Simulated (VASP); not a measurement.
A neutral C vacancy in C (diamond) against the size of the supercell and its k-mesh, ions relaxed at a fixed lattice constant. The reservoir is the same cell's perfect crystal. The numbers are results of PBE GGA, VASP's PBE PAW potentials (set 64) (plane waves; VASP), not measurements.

All cells ran without spin. In those of up to 64 atoms, the relaxed vacancy kept its full tetrahedral symmetry, so the Jahn–Teller distortion of the real neutral vacancy, which lowers the energy, is missing there.

```
perfect cell and k-mesh  host energy (eV/atom)  formation energy (eV)
-----------------------  ---------------------  ---------------------
8 atoms, 1×1×1                         -7.1366                  -2.26
8 atoms, 5×5×5                         -9.0969                   5.31
16 atoms, 1×1×1                        -7.4936                   0.33
16 atoms, 5×5×5                        -9.0967                   5.14
54 atoms, 1×1×1                        -8.8048                   4.42
54 atoms, 3×3×3                        -9.0968                   6.02
64 atoms, 1×1×1                        -9.0052                   5.79
64 atoms, 3×3×3                        -9.0971                   6.64
128 atoms, 1×1×1                       -9.0305                   6.16
216 atoms, 1×1×1                       -9.0894                   6.86
216 atoms, 2×2×2                       -9.0971                   7.02
250 atoms, 1×1×1                       -9.0798                   6.76
```

Most of the spread comes from the small cells at one k-point, whose host energies are far from converged: the negative formation energy is an artefact of this. The largest cell with a k-mesh is the most reliable.

Runs of the series that failed, ran out of time, didn't relax or are held back are left out.

The cell is a supercell, built from C (diamond).
